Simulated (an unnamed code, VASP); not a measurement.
# Cross-check of PtS2 between VASP and the unnamed code, part 3 of 3

Aim: how closely do two programs agree when they are given the same cell, functional and k mesh? The cell is generated by rule, not measured, and may not be a known phase. The cell is taken from a series of runs on this material, whose earlier steps may have relaxed or scaled it; both programs get it as it stands.

VASP 6.6.1 and the unnamed code.

So far: Starting point; VASP: relaxation of cell and atoms, PBE; the unnamed code: relaxation of cell and atoms, PBE; Differences.

The structure was built from a prototype and need not be the compound's stable phase.

### Step 8. The unnamed code: relaxation of cell and atoms, PBE

Level of this step: the unnamed code beside VASP: Kohn-Sham DFT, plane waves, PBE (unnamed code).

The relaxed volume is the usual yardstick between codes: its relative difference is about their pressure difference at one cell divided by the bulk modulus. The cell compared in this pair holds 109.65 Å³, against 113.58 Å³ for the pair before.

The cell is taken from a series of runs on this material, whose earlier steps may have relaxed or scaled it; both programs get it as it stands.

The input, input.yaml:

```yaml
crystal:
  lattice:
    - [5.3318886059, 0.0, 0.0]
    - [0.0, 5.5438866645, 0.0]
    - [0.0, 0.0, 3.7094639829]
  atoms:
    - { symbol: Pt, position: [0.0, 0.0, 0.0] }
    - { symbol: Pt, position: [0.5, 0.5, 0.5] }
    - { symbol: S, position: [0.2438984967, 0.3729815028, 0.0] }
    - { symbol: S, position: [0.7561015033, 0.6270184972, 0.0] }
    - { symbol: S, position: [0.2561015033, 0.8729815028, 0.5] }
    - { symbol: S, position: [0.7438984967, 0.1270184972, 0.5] }
kpoints:
  mp_grid: { grid: [6, 6, 8] }
hamiltonian:
  xc: pbe
scf:
  occupations: { method: methfessel_paxton, width: 0.15 }
output:
  forces: true
  stress: true
  eigenvalues: true
relax:
  adjacent_minimum: "off"
  f_tol: 0.001
  max_steps: 60
  cell: { stress_tol: 0.01 }
```

Run with:

```sh
$ dft run input.yaml --threads 8 --pin off --max-ram 14336MiB --backend cpu --events-out ev --progress --plain --runs-dir out
```

Numbers of over 12 decimals in the logs are rounded to 6 here.

The program printed:

```text
[...]
Crystal: 6 atoms, lattice volume = 109.649 Å³
Basis set: ecut = 420 eV, 2155 PW (Γ), exchange–correlation on 72×80×50 points (8 copies of the dense FFT grid, shifted against one another)
Bands: 36, of which v1, the nominal top of the filled ones, is band 30 counted from 1 (29 counted from 0)
Symmetry: 8 space group operations
[...]
k-points: 80 of 288
[...]
cell:  # Å, volume = 109.6653 Å³
    - [5.333301, 0.0, 0.0]
    - [0.0, 5.544377, 0.0]
    - [0.0, 0.0, 3.708689]
  atoms:
    - { symbol: Pt, position: [0, 0, 0.0] }
    - { symbol: Pt, position: [0.5, 0.5, 0.5] }
    - { symbol: S, position: [0.243835, 0.373052, 0.0] }
    - { symbol: S, position: [0.756165, 0.626948, 0.0] }
    - { symbol: S, position: [0.256165, 0.873052, 0.5] }
    - { symbol: S, position: [0.743835, 0.126948, 0.5] }
[key lines of the parts left out:]
SCF converged after 6 iterations
Free energy (F): -28655.107272 eV
Fermi energy:    11.097239 eV
P = ⅓ Tr σ = -0.0010 GPa (-0.010 kbar)
```

Elapsed: 7.5 s, on 8 threads of Arm Neoverse V2, shared host.

### Step 9. VASP: relaxation of cell and atoms, PBE

The same cell, functional, mesh and smearing now go to VASP, with its own data sets and cutoff.

The input, INCAR:

```
SYSTEM = PtS2
PREC = Accurate
ENCUT = 500
EDIFF = 1E-07
NELM = 120
ISMEAR = 1
SIGMA = 0.15
LREAL = .FALSE.
ALGO = Normal
GGA = PE
NBANDS = 28
LASPH = .TRUE.
LORBIT = 11
LWAVE = .FALSE.
LCHARG = .FALSE.
ISIF = 3
IBRION = 2
NSW = 80
EDIFFG = -0.005
GGA_COMPAT = .FALSE.
NELMIN = 4
KPAR = 2
```

The input, POSCAR:

```
PtS2
1.0
    5.3318890000      0.0000000000      0.0000000000
    0.0000000000      5.5438870000      0.0000000000
    0.0000000000      0.0000000000      3.7094640000
Pt S
2 4
Direct
    0.0000000000      0.0000000000      0.0000000000
    0.4999999062      0.4999999098      0.5000000000
    0.2438985508      0.3729814479      0.0000000000
    0.7561014492      0.6270183718      0.0000000000
    0.2561015430      0.8729815380      0.5000000000
    0.7438984570      0.1270184620      0.5000000000
```

The input, KPOINTS:

```
Automatic mesh
0
Gamma
6 6 8
0 0 0
```

PAW data sets: Pt and S (PBE family, release 64).

Run with:

```sh
$ mpirun -np 2 vasp_std
```

The program printed:

```text
[... set-up lines as in an earlier step ...]
 entering main loop
       N       E                     dE             d eps       ncg     rms          rms(c)
DAV:   1     0.252112703319E+03    0.25211E+03   -0.20394E+04  4488   0.137E+03
DAV:   2    -0.163438934580E+02   -0.26846E+03   -0.26106E+03  5592   0.268E+02
DAV:   3    -0.322750221970E+02   -0.15931E+02   -0.15516E+02  5348   0.650E+01
DAV:   4    -0.326143497793E+02   -0.33933E+00   -0.33831E+00  5404   0.106E+01
[...]
DAV:  14    -0.294942076462E+02   -0.30857E-05   -0.76710E-06  4704   0.169E-02    0.565E-03
DAV:  15    -0.294942071175E+02    0.52865E-06   -0.69808E-07  5260   0.446E-03    0.469E-03
DAV:  16    -0.294942070332E+02    0.84277E-07   -0.36552E-08  2664   0.112E-03
   1 F= -.29494207E+02 E0= -.29494381E+02  d E =-.294942E+02
[...]
2 F= -.29494105E+02 E0= -.29494243E+02  d E =0.102401E-03
[...]
3 F= -.29494525E+02 E0= -.29494682E+02  d E =-.317911E-03
[...]
4 F= -.29494525E+02 E0= -.29494683E+02  d E =-.317948E-03
[...]
5 F= -.29494535E+02 E0= -.29494684E+02  d E =-.952909E-05
 trial-energy change:   -0.000010  1 .order   -0.000010   -0.000011   -0.000008
 step:   2.7453(harm=  2.7453)  dis= 0.00018  next Energy=   -29.494543 (dE=-0.176E-04)
 reached required accuracy - stopping structural energy minimisation
```

OUTCAR, selected parts (step 9):

```text
  Total        0.0226025     -0.0105288     -0.0094973      0.0000000      0.0000000      0.0000000
  in kB        0.3310630     -0.1542170     -0.1391081      0.0000000      0.0000000      0.0000000
  external PRESSURE =       0.0125793 kB  Pullay stress =       0.0000000 kB

 POSITION                                       TOTAL-FORCE (eV/Angst)
 -----------------------------------------------------------------------------------
      0.00000      0.00000      0.00000         0.000000      0.000000      0.000000
      2.66483      2.76990      1.85239         0.000000      0.000000      0.000000
      1.30028      2.06628      0.00000         0.001036      0.000291      0.000000
      4.02938      3.47351      0.00000        -0.001036     -0.000291      0.000000
      1.36455      4.83618      1.85239        -0.001036      0.000291      0.000000
      3.96510      0.70362      1.85239         0.001036     -0.000291      0.000000
 -----------------------------------------------------------------------------------
    total drift:                                0.000059      0.000675     -0.000003

  FREE ENERGIE OF THE ION-ELECTRON SYSTEM (eV)
  ---------------------------------------------------
  free  energy   TOTEN  =       -29.4945345104 eV

  energy  without entropy=      -29.4949830504  energy(sigma->0) =      -29.49468402

[... 1 part as in an earlier step ...]

[... 3 further parts left out ...]
[key lines of the parts left out:]
E-fermi :   6.8895
```

### Step 10. Side by side

Both answers:

| quantity | unnamed code | VASP | difference |
| --- | --- | --- | --- |
| volume (Å³) | 109.67 | 109.38 | +0.26 % |
| edge a after relaxation, in the typed setting (Å) | 5.333 | 5.330 | +0.07 % |
| edge b after relaxation, in the typed setting (Å) | 5.544 | 5.540 | +0.08 % |
| edge c after relaxation, in the typed setting (Å) | 3.709 | 3.705 | +0.11 % |

### Step 11. What came out

```yaml
difference_in_volume_relaxation_of_cell_and_atoms_pbe: 0.26 %
difference_in_volume_relaxation_of_cell_and_atoms_pbe: 0.25 %
```

The difference in volume is 0.26 % (relaxation of cell and atoms, PBE), within the 1.2 % picked in this series as the mark of a large difference, as far as the stopping tolerances let one tell. 3 further runs on this material are not shown. Differences of this kind measure data sets and numerical settings, not the functional's error against experiment.

[Lines on the potential files, build, host, timing and source positions are cut from VASP's logs without a mark.]

[Logs are printed without paths, hosts, clocks, repeated set-up lines and the standing remarks that a program may print on its own settings, such as how far it seeks lower states.]

[Hosts, paths, dates, database ids (printed as entryN), source tags and the programs' standing remarks are cut or masked in the printed files.]
